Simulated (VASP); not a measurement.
Output of a VASP run:

### OSZICAR
```
       N       E                     dE             d eps       ncg     rms          rms(c)
DAV:   1     0.159918392304E+03    0.15992E+03   -0.11973E+04  1600   0.149E+03
DAV:   2    -0.477411466713E+02   -0.20766E+03   -0.20548E+03  1784   0.373E+02
DAV:   3    -0.677065444015E+02   -0.19965E+02   -0.19583E+02  2448   0.106E+02
DAV:   4    -0.683331319350E+02   -0.62659E+00   -0.62603E+00  2160   0.190E+01
DAV:   5    -0.683599610658E+02   -0.26829E-01   -0.26825E-01  2432   0.312E+00    0.133E+01
DAV:   6    -0.629136664482E+02    0.54463E+01   -0.40275E+01  2088   0.587E+01    0.846E+00
DAV:   7    -0.606931569573E+02    0.22205E+01   -0.19165E+01  2256   0.291E+01    0.474E+00
DAV:   8    -0.592819169084E+02    0.14112E+01   -0.44343E+00  2080   0.158E+01    0.232E+00
DAV:   9    -0.598144451163E+02   -0.53253E+00   -0.91208E-01  1600   0.864E+00    0.119E+00
DAV:  10    -0.599520056386E+02   -0.13756E+00   -0.21514E-01  1616   0.536E+00    0.209E-01
DAV:  11    -0.599862636778E+02   -0.34258E-01   -0.80112E-02  1608   0.325E+00    0.170E-01
DAV:  12    -0.600062414554E+02   -0.19978E-01   -0.86818E-03  1728   0.111E+00    0.832E-02
DAV:  13    -0.600081633679E+02   -0.19219E-02   -0.48387E-03  1712   0.697E-01    0.388E-02
DAV:  14    -0.600089339718E+02   -0.77060E-03   -0.95846E-04  1864   0.370E-01    0.314E-02
DAV:  15    -0.600089268256E+02    0.71462E-05   -0.10334E-05  2112   0.339E-02    0.294E-02
DAV:  16    -0.600088622965E+02    0.64529E-04   -0.45577E-05  1696   0.893E-02    0.345E-02
DAV:  17    -0.600089655496E+02   -0.10325E-03   -0.16061E-04  1632   0.179E-01    0.238E-02
DAV:  18    -0.600089643094E+02    0.12402E-05   -0.41122E-05  1728   0.662E-02    0.166E-02
DAV:  19    -0.600089644264E+02   -0.11700E-06   -0.68170E-06  1928   0.235E-02
   1 F= -.60008964E+02 E0= -.60009043E+02  d E =-.600090E+02
```

File OUTCAR:
```
------------------------ aborting loop because EDIFF is reached ----------------------------------------
  FORCE on cell =-STRESS in cart. coord.  units (eV):
  Direction    XX          YY          ZZ          XY          YZ          ZX
  --------------------------------------------------------------------------------------
  Total        0.0059981      0.0059981      0.0462518     -0.0000000     -0.0000000     -0.0000000
  in kB        0.1414325      0.1414325      1.0906025     -0.0000000     -0.0000000     -0.0000000
  external PRESSURE =       0.4578225 kB  Pullay stress =       0.0000000 kB
  volume of cell :       67.95
      direct lattice vectors                 reciprocal lattice vectors
     1.773194519 -3.071263070  0.000000000     0.281976960 -0.162799470  0.000000000
     1.773194519  3.071263070  0.000000000     0.281976960  0.162799470  0.000000000
     0.000000000  0.000000000  6.238340143     0.000000000  0.000000000  0.160299050
 POSITION                                       TOTAL-FORCE (eV/Angst)
 -----------------------------------------------------------------------------------
      0.00000      0.00000      0.00000        -0.000000     -0.000000      0.000000
      1.77319      1.02376      1.52155         0.000000      0.000000      0.017150
      1.77319     -1.02376      4.71679         0.000000      0.000000     -0.017150
 -----------------------------------------------------------------------------------
    total drift:                               -0.000000      0.000000      0.000000
  FREE ENERGIE OF THE ION-ELECTRON SYSTEM (eV)
  ---------------------------------------------------
  free  energy   TOTEN  =       -60.0089644264 eV

  energy  without entropy=      -60.0092016096  energy(sigma->0) =      -60.00904349

 reached required accuracy - stopping structural energy minimisation
```
(Selected blocks of OUTCAR.)

File POSCAR:
```
TiSe2
1
    1.7731945191    -3.0712630696    -0.0000000000
    1.7731945191     3.0712630696    -0.0000000000
   -0.0000000000     0.0000000000     6.2383401426
Ti Se
1 2
Direct
  0.0000000000   0.0000000000   0.0000000000
  0.3333330000   0.6666670000   0.2439036172
  0.6666670000   0.3333330000   0.7560963828
```

Q: Write an INCAR and KPOINTS that could have produced this output.

A: One answer among several that fit: the input of the run itself, SCAN meta-GGA, plane waves, VASP's PBE PAW potentials (set 64).

**KPOINTS**
```
Regular mesh
0
Gamma
9 9 5
```

### INCAR
```
ALGO = Normal
EDIFF = 1E-6
EDIFFG = -0.02
ENCUT = 520
IBRION = 2
ISIF = 3
ISMEAR = 1
LASPH = .TRUE.
LCHARG = .FALSE.
LMAXMIX = 4
LMIXTAU = .TRUE.
LREAL = .FALSE.
LWAVE = .FALSE.
METAGGA = SCAN
NELM = 100
NSW = 60
PREC = Accurate
SIGMA = 0.1
SYSTEM = TiSe2
```

POTCAR, in this order: Ti_sv Se (PBE.64 set). Program: vasp_std.

The compound is TiSe2 in the 1T layered structure. It was relaxed first. The start is the result of an earlier pass.
